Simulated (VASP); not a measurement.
Consider the following.

```xyz
5
Lattice="3.9226 0.0000 0.0000 0.0000 3.9226 0.0000 0.0000 0.0000 3.9226" Properties=species:S:1:pos:R:3 pbc="T T T"
Ti     1.9613     1.9613     1.9613
Pb     0.0000     0.0000     0.0000
O      1.9613     0.0000     1.9613
O      0.0000     1.9613     1.9613
O      1.9613     1.9613     0.0000
```

The numbers are results of PBEsol GGA, VASP's PBE PAW potentials (set 64) (plane waves; VASP), not measurements. Run with 520 eV cut-off, 5×5×5 Γ-centred mesh, Gaussian smearing of 0.050 eV, potentials Ti_sv Pb_d O.

### Question
Estimate the energy per atom (σ→0).

### Answer

```
Item                            Value
---------------------  --------------
energy per atom (σ→0)  -7.948 eV/atom
```

The absolute energy has meaning only against runs of the same code, potentials and settings.

The compound is PbTiO3 in the cubic perovskite structure, the ideal cubic form; the compound distorts at low or room temperature. It was relaxed first. The start is the result of an earlier pass.
